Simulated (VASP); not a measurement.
The system is BaOsF3.

```
CELL_PARAMETERS angstrom
4.07506 0.00000 0.00000
0.00000 4.07506 0.00000
0.00000 0.00000 4.07506
ATOMIC_POSITIONS crystal
Os 0.00000 0.00000 0.00000
Ba 0.50000 0.50000 0.50000
F 0.50000 0.00000 0.00000
F 0.00000 0.50000 0.00000
F 0.00000 0.00000 0.50000
```

The cell was built by a generator and needn't be a form met in nature.

Base run:

| Item | Value |
| --- | --- |
| Program | VASP 6.6.1 |
| Functional | r2SCAN |
| Potentials or basis | VASP PAW PBE potentials, release 64 (Os, Ba_sv, F) |
| Cutoff | 520 eV |
| k mesh | 5 × 5 × 5 |
| Occupations | gaussian, width 0.0264 eV |
| Spin | no spin polarisation |

Its results: band gap on the k mesh none (metal or under the smearing width); pressure 30.4 GPa.

The run is repeated on the same cell with these changes: spin from no spin polarisation to collinear spin, typed start; further incar settings from ALGO = Normal; EDIFF = 1e-06; NBANDS = 28 to ALGO = Normal; EDIFF = 1e-07; NBANDS = 32. What comes out?

Band gap on the k mesh none (metal or under the smearing width); pressure 30.4 GPa; net moment 0.20 μB per cell; site moments Os +0.23; Ba -0.02; F -0.00 μB.

Caveats: the pressure on the cell as given is tens of GPa; the PAW data sets were made with another functional, which shifts forces and pressure a little; an odd number of electrons without spin polarisation forces a metal (some runs); a magnetic or distorted state may lie lower (some runs).

Cost: of two timed runs behind this (r2SCAN single point; inputs of 5 atoms), the shorter took 61 s of wall time and the longer 2.3 min, on one MPI rank of Intel Xeon Platinum 8259CL (Skylake/Cascade Lake). Launch command: `mpirun -np 1 vasp_std > vasp.out`. The hosts were shared with other jobs, which can slow a run.
